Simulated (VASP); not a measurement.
# Mg33O32 (a cell with a defect) in VASP: single point with PBEsol

Aim: the single point of Mg33O32 (a cell with a defect) with PBEsol.

Program: VASP 6.6.1. These are calculated values, not measurements. Logs are shortened: lines on timing, memory, paths and dates and some standing lists are left out, and cuts for length are marked.

## (1) The cell of the first run

The cell holds a defect, 65 atoms: a = 8.429 Å, b = 8.429 Å, c = 8.429 Å, α = 90.00°, β = 90.00°, γ = 90.00°.

## (2) Single point, PBEsol

The input, INCAR:

```
SYSTEM = Mg33O32
PREC = Accurate
ENCUT = 520
EDIFF = 1E-6
ISMEAR = -1
SIGMA = 0.05
LREAL = Auto
LASPH = .True.
NELM = 100
ALGO = Normal
ISIF = 2
LWAVE = .False.
LCHARG = .False.
GGA = PS
NELECT = 256.0
ISYM = 0
NBANDS = 167
```

The input, KPOINTS:

```
Automatic mesh
0
Gamma
  1 1 1
  0.25 0.25 0.25
```

The input, POSCAR:

```
Mg33O32
1.0
    8.4288080000      0.0000000000      0.0000000000
    0.0000000000      8.4288080000      0.0000000000
    0.0000000000      0.0000000000      8.4288080000
O Mg
32 33
Direct
    0.2472920000      0.9951830000      0.9954770000
    0.2451930000      0.0012900000      0.4948710000
    0.2451780000      0.4945780000      0.0016040000
    0.7462230000      0.9956160000      0.9959020000
    0.7457940000      0.9951810000      0.4969680000
    0.7457980000      0.4966920000      0.9954760000
    0.7519270000      0.4945780000      0.4948560000
    0.9968500000      0.2462470000      0.9959270000
    0.9972540000      0.2466380000      0.4969900000
    0.9972880000      0.7452210000      0.9954610000
    0.9913010000      0.7474120000      0.4948050000
    0.4958330000      0.2466880000      0.9954610000
    0.4980210000      0.2407060000      0.4948110000
    0.4979380000      0.7473340000      0.0014650000
    0.4976680000      0.7470250000      0.4950430000
    0.9968480000      0.9956410000      0.2465280000
    0.9972890000      0.9951720000      0.7455050000
    0.9972480000      0.4967020000      0.2469240000
    0.9912930000      0.4945220000      0.7476970000
    0.4958320000      0.9951760000      0.2469700000
    0.4979360000      0.0011690000      0.7476150000
    0.4980190000      0.4945220000      0.2409700000
    0.4976740000      0.4947770000      0.7473590000
    0.2473210000      0.2466400000      0.2469320000
    0.2451340000      0.2407000000      0.7477020000
    0.2451280000      0.7474130000      0.2409720000
    0.2453970000      0.7470450000      0.7473670000
    0.7462490000      0.2462450000      0.2465280000
    0.7457830000      0.2466850000      0.7455080000
    0.7457880000      0.7452240000      0.2469660000
    0.7517760000      0.7473330000      0.7476150000
    0.2451390000      0.4945830000      0.4948300000
    0.3713310000      0.6207020000      0.6210120000
    0.9962720000      0.9961690000      0.9964520000
    0.9908770000      0.0016170000      0.4956870000
    0.9908690000      0.4954030000      0.0019130000
    0.9949300000      0.4949780000      0.4952580000
    0.4970990000      0.0015810000      0.0018650000
    0.4974910000      0.9975930000      0.4952980000
    0.4974920000      0.4950210000      0.9978910000
    0.5272830000      0.4654050000      0.4656540000
    0.2460110000      0.2402680000      0.0019140000
    0.2456010000      0.2443260000      0.4952790000
    0.2456250000      0.7468800000      0.9979000000
    0.2159990000      0.7766280000      0.4656690000
    0.7467800000      0.2456710000      0.9964560000
    0.7522310000      0.2402640000      0.4956900000
    0.7521820000      0.7464970000      0.0018620000
    0.7482210000      0.7468790000      0.4952990000
    0.2460100000      0.0016200000      0.2405570000
    0.2456220000      0.9975970000      0.7471710000
    0.2455860000      0.4949830000      0.2446010000
    0.2159710000      0.4653920000      0.7769710000
    0.7467760000      0.9961700000      0.2459520000
    0.7521790000      0.0015780000      0.7467760000
    0.7522370000      0.4954050000      0.2405450000
    0.7482150000      0.4950200000      0.7471660000
    0.9962900000      0.2456760000      0.2459630000
    0.9908850000      0.2402800000      0.7468000000
    0.9908850000      0.7465130000      0.2405610000
    0.9949170000      0.7468250000      0.7471040000
    0.4971230000      0.2402800000      0.2405650000
    0.4974310000      0.2443250000      0.7471080000
    0.4974330000      0.7468270000      0.2445920000
    0.5269490000      0.7763490000      0.7766450000
```

Potentials or basis: VASP PAW PBE potentials, release 64 (O, Mg).

Command:

```bash
> cat potpaw_PBE.64/O/POTCAR potpaw_PBE.64/Mg/POTCAR > POTCAR
> mpirun -np 1 vasp_std > vasp.out
```

OUTCAR:

```text
SYSTEM = Mg33O32
   PREC = Accurate
   ENCUT = 520
   EDIFF = 1E-6
   ISMEAR = -1
   LREAL = Auto
   LASPH = .True.
   NELM = 100
   ISIF = 2
   GGA = PS
   NELECT = 256.0
   ISYM = 0

 ion  position               nearest neighbor table
   1  0.247  0.995  0.995-  50 2.07  42 2.07  44 2.09  51 2.09  38 2.11  34 2.12
   2  0.245  0.001  0.495-  45 1.93  43 2.05  39 2.13  51 2.13  50 2.14  35 2.14
   3  0.245  0.495  0.002-  53 1.93  52 2.05  44 2.13  40 2.13  36 2.14  42 2.14
   4  0.746  0.996  0.996-  48 2.10  38 2.10  55 2.10  34 2.11  54 2.11  46 2.11
   5  0.746  0.995  0.497-  35 2.07  47 2.07  49 2.09  39 2.09  55 2.11  54 2.12
   6  0.746  0.497  0.995-  56 2.07  36 2.07  40 2.09  57 2.09  48 2.11  46 2.12
   7  0.752  0.495  0.495-  41 1.93  37 2.05  49 2.13  57 2.13  56 2.14  47 2.14
   8  0.997  0.246  0.996-  59 2.10  36 2.10  42 2.10  58 2.11  46 2.11  34 2.11
   9  0.997  0.247  0.497-  35 2.07  47 2.07  37 2.09  43 2.09  59 2.11  58 2.12
  10  0.997  0.745  0.995-  60 2.07  48 2.07  44 2.09  61 2.09  36 2.11  34 2.12
  11  0.991  0.747  0.495-  45 1.93  49 2.05  61 2.13  37 2.13  35 2.14  60 2.14
  12  0.496  0.247  0.995-  62 2.07  38 2.07  40 2.09  63 2.09  42 2.11  46 2.12
  13  0.498  0.241  0.495-  41 1.93  39 2.05  63 2.13  43 2.13  47 2.14  62 2.14
  14  0.498  0.747  0.001-  65 1.93  64 2.05  44 2.13  40 2.13  48 2.14  38 2.14
  15  0.498  0.747  0.495-  33 1.84  64 2.11  49 2.11  39 2.11  65 2.40  41 2.40  45 2.40
  16  0.997  0.996  0.247-  60 2.10  35 2.10  50 2.10  58 2.11  54 2.11  34 2.11
  17  0.997  0.995  0.746-  59 2.07  55 2.07  51 2.09  61 2.09  35 2.11  34 2.12
[... 67 lines left out ...]
  59  0.991  0.240  0.747-  29 2.07  17 2.07   8 2.10   9 2.11  19 2.14  25 2.14  53 2.70  55 2.85
                            47 2.92  35 2.92  46 2.94  34 2.94  57 2.97  51 2.97  43 3.02  37 3.02
  60  0.991  0.747  0.241-  30 2.07  10 2.07  16 2.10  18 2.11  26 2.14  11 2.14  45 2.70  48 2.85
                            56 2.92  36 2.92  34 2.94  54 2.94  44 2.97  49 2.97  52 3.02  37 3.02
  61  0.995  0.747  0.747-  31 2.05  17 2.09  10 2.09  27 2.11  11 2.13  19 2.13  55 2.97  48 2.97
                            49 2.97  57 2.97  34 2.97  51 2.99  44 2.99  37 3.00  35 3.02  36 3.02
  62  0.497  0.240  0.241-  20 2.07  12 2.07  28 2.10  24 2.11  22 2.14  13 2.14  41 2.70  38 2.85
                            42 2.92  50 2.92  54 2.94  46 2.94  40 2.97  39 2.97  43 3.02  52 3.02
  63  0.497  0.244  0.747-  21 2.05  29 2.09  12 2.09  23 2.11  13 2.13  25 2.13  55 2.97  38 2.97
                            51 2.97  39 2.97  46 2.97  57 2.99  40 2.99  43 3.00  47 3.02  42 3.02
  64  0.497  0.747  0.245-  14 2.05  20 2.09  30 2.09  15 2.11  26 2.13  22 2.13  48 2.97  38 2.97
                            44 2.97  40 2.97  54 2.97  39 2.99  49 2.99  52 3.00  50 3.02  56 3.02
  65  0.527  0.776  0.777-  14 1.93  21 1.93  31 1.93  33 2.27  27 2.40  23 2.40  15 2.40  48 2.70
                            38 2.70  55 2.70  40 3.03  51 3.03  44 3.03  39 3.03  57 3.03  49 3.03

IMPORTANT INFORMATION: All symmetrisations will be switched off!
NOSYMM: (Re-)initialisation of all symmetry stuff for point group C_1.

----------------------------------------------------------------------------------------

                                     Primitive cell

  volume of cell :     598.8230

  direct lattice vectors                    reciprocal lattice vectors
     8.428808000  0.000000000  0.000000000     0.118640738  0.000000000  0.000000000
[... 215 lines left out ...]
   LORBIT       =      0    0 simple, 1 ext, 2 COOP (PROOUT), +10 PAW based schemes
   GGA     = PS    functional components
   LHFCALC =     F    Hartree Fock is set to
   AEXX    =    0.0000 exact exchange contribution
   IVDW    =     0    specifies the selected vdW correction
   LEPSILON=     F    determine dielectric tensor
   LRPA    =     F    only Hartree local field effects (RPA)
 non-spin polarized calculation
  energy-cutoff  :      520.00
  volume of cell :      598.82
 maximum number of plane-waves:     16125
 NGX is ok and might be reduce to    64
   NGX = 31   NGY = 31   NGZ = 31

 number of electron     256.0000047 magnetization

 Free energy of the ion-electron system (eV)
  ---------------------------------------------------
  ext. energy  EPLUGINS =         0.00000000
  ---------------------------------------------------
  free energy    TOTEN  =      -408.12170565 eV

  energy without entropy =     -408.12170565  energy(sigma->0) =     -408.12170565

 E-fermi :   4.3887     XC(G=0): -11.3294

 val. band max:        3.0942584938   @ k =  -0.2500  -0.2500   0.2500
 cond. band min:       8.4999421787   @ k =   0.2500   0.2500   0.2500
 fundamental gap:      5.4056836848
 Fermi energy:         4.3887182827

 k-point     1 :       0.2500    0.2500    0.2500
  band No.  band energies     occupation
      1     -14.0223      2.00000
      2     -13.6323      2.00000
      3     -13.5646      2.00000
      4     -13.5644      2.00000
      5     -13.2999      2.00000
      6     -13.2489      2.00000
[... 561 lines left out ...]
    139      11.4655      0.00000
    140      11.5995      0.00000
 [bands above 140 left out]

------------------------ aborting loop because EDIFF is reached ----------------------------------------

  FORCE on cell =-STRESS in cart. coord.  units (eV):
  Direction    XX          YY          ZZ          XY          YZ          ZX
  --------------------------------------------------------------------------------------
  -------------------------------------------------------------------------------------
  Total        4.5341391      4.5276658      4.5498272     -0.0306374     -0.0271545     -0.0227909
  in kB       12.1312886     12.1139692     12.1732630     -0.0819718     -0.0726532     -0.0609782
  external PRESSURE =      12.1395069 kB  Pullay stress =       0.0000000 kB

 VOLUME and BASIS-vectors are now :
 -----------------------------------------------------------------------------
  energy-cutoff  :      520.00
  volume of cell :      598.82
      direct lattice vectors                 reciprocal lattice vectors
     8.428808000  0.000000000  0.000000000     0.118640738  0.000000000  0.000000000
     0.000000000  8.428808000  0.000000000     0.000000000  0.118640738  0.000000000
     0.000000000  0.000000000  8.428808000     0.000000000  0.000000000  0.118640738

 POSITION                                       TOTAL-FORCE (eV/Angst)
 -----------------------------------------------------------------------------------
      2.08438      8.38821      8.39068         0.003288     -0.003325     -0.001504
      2.06668      0.01087      4.17117         0.004091      0.003864      0.004074
      2.06656      4.16870      0.01352         0.004407      0.004004      0.002093
      6.28977      8.39186      8.39427         0.002731      0.000679      0.002308
      6.28615      8.38819      4.18885        -0.001726     -0.002600      0.001562
      6.28619      4.18652      8.39068        -0.002776      0.001082     -0.004272
[... 57 lines left out ...]
      4.19277      6.29486      2.06162         0.005225      0.005566     -0.014965
      4.44155      6.54370      6.54619         0.022494      0.023401      0.022900
 -----------------------------------------------------------------------------------
    total drift:                                0.080242      0.062761      0.071436

  FREE ENERGIE OF THE ION-ELECTRON SYSTEM (eV)
  ---------------------------------------------------
  free  energy   TOTEN  =      -408.1217056465 eV

  energy  without entropy=     -408.1217056464  energy(sigma->0) =     -408.12170565
```

It took 17 min on 1 thread of AMD EPYC 7R43 (Zen 3), shared host; peak memory 0.65 GiB.

What came out:

```
Free energy   : -408.1217 eV
Largest force : 0.043 eV/Å
```

Forces on the atoms (eV/Å):
```
O    0.003 -0.003 -0.002
O    0.004  0.004  0.004
O    0.004  0.004  0.002
O    0.003  0.001  0.002
O   -0.002 -0.003  0.002
O   -0.003  0.001 -0.004
O    0.001  0.004  0.006
O    0.005  0.002  0.000
O    0.005  0.006 -0.002
O    0.008 -0.003  0.000
O   -0.010 -0.008  0.008
O   -0.001  0.006 -0.003
O   -0.006 -0.009  0.007
O   -0.010 -0.009  0.010
O    0.024  0.024 -0.025
O    0.004  0.000  0.002
O    0.008 -0.002  0.000
O    0.006 -0.002  0.006
O   -0.011  0.008 -0.007
O    0.000 -0.002  0.006
O   -0.009  0.010 -0.010
O   -0.007  0.009 -0.010
O    0.024 -0.026  0.023
O   -0.003  0.006  0.006
O    0.006 -0.010 -0.008
O    0.007 -0.008 -0.009
O   -0.026  0.024  0.024
O    0.002  0.004  0.004
O   -0.001  0.006 -0.002
O    0.000 -0.002  0.006
O    0.010 -0.009 -0.009
O   -0.021 -0.020 -0.020
Mg   0.003  0.003  0.004
Mg   0.002  0.000  0.000
Mg  -0.005  0.000  0.001
Mg  -0.005  0.002 -0.001
Mg  -0.014  0.000 -0.001
Mg   0.001 -0.004 -0.005
Mg   0.003  0.013 -0.001
Mg   0.003 -0.001  0.012
Mg   0.022 -0.022 -0.021
Mg   0.001 -0.005  0.000
Mg  -0.002 -0.014 -0.001
Mg  -0.002  0.003  0.011
Mg  -0.022  0.024 -0.022
Mg   0.000  0.002  0.000
Mg   0.000 -0.005  0.001
Mg  -0.003  0.001 -0.004
Mg   0.011  0.003 -0.001
Mg   0.001  0.000 -0.005
Mg  -0.001  0.012  0.003
Mg  -0.001  0.000 -0.013
Mg  -0.020 -0.021  0.021
Mg   0.001  0.000  0.002
Mg  -0.004 -0.004  0.001
Mg  -0.001  0.002 -0.005
Mg   0.011 -0.001  0.004
Mg   0.000  0.000  0.001
Mg  -0.004 -0.005 -0.002
Mg  -0.004 -0.001 -0.003
Mg  -0.015  0.005  0.007
Mg  -0.001 -0.004 -0.004
Mg   0.005 -0.016  0.006
Mg   0.005  0.006 -0.015
Mg   0.022  0.023  0.023
```

Caveat: the k points lie up to 0.75 Å⁻¹ apart; the cell carries a net charge on a neutralising background, which shifts energy and pressure; the cell is charged against a uniform background, so pressure and absolute levels hang on convention; the PAW data sets were made with another functional, which shifts forces and pressure a little.
